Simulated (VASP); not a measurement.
Calculation: PBE GGA, VASP's PBE PAW potentials (set 64) (plane waves; VASP 6.6.1).

The input files of a VASP run:

File KPOINTS_OPT:
```
k-points along high-symmetry lines
20
Line-mode
Reciprocal
  0.000000   0.000000   0.000000 ! GAMMA
  0.500000   0.000000   0.000000 ! M

  0.500000   0.000000   0.000000 ! M
  0.333333   0.333333   0.000000 ! K

  0.333333   0.333333   0.000000 ! K
  0.000000   0.000000   0.000000 ! GAMMA
```

File POSCAR:
```
ZrS2
16.9473320
  0.2189454364   0.0000000000   0.0000000000
 -0.1094727477   0.1896123236   0.0000000000
  0.0000000000   0.0000000000   1.0000000000
Zr S
1 2
Cart
  0.0000000000   0.0000000000   0.5000000000
 -0.0000001291   0.1264082790   0.5869560000
  0.1094728178   0.0632040447   0.4130440000
```

INCAR:
```
ALGO = Normal
EDIFF = 1E-6
ENCUT = 300
GGA = PE
ISIF = 2
ISMEAR = 0
LASPH = T
LCHARG = F
LMAXMIX = 4
LREAL = F
LWAVE = F
NELM = 100
PREC = Accurate
SIGMA = 0.272
SYSTEM = ZrS2
```

KPOINTS:
```
kpoints
0
Gamma
  5 5 1
```

POTCAR, in this order: Zr_sv S (PBE.64 set). Program: vasp_std.

The cell holds a wide vacuum, so values per volume refer to the whole cell. The gap is read over the run's mesh and the band path together.

Question: Predict the energy per atom (σ→0), largest force, band gap (over mesh and band path).

Answer: 
```
Item                                        Result
----------------------------------  --------------
energy per atom (σ→0)               -7.129 eV/atom
band gap (over mesh and band path)         1.15 eV
largest force                           0.380 eV/Å
```

The cell is a sheet with vacuum, built from a generated structure.
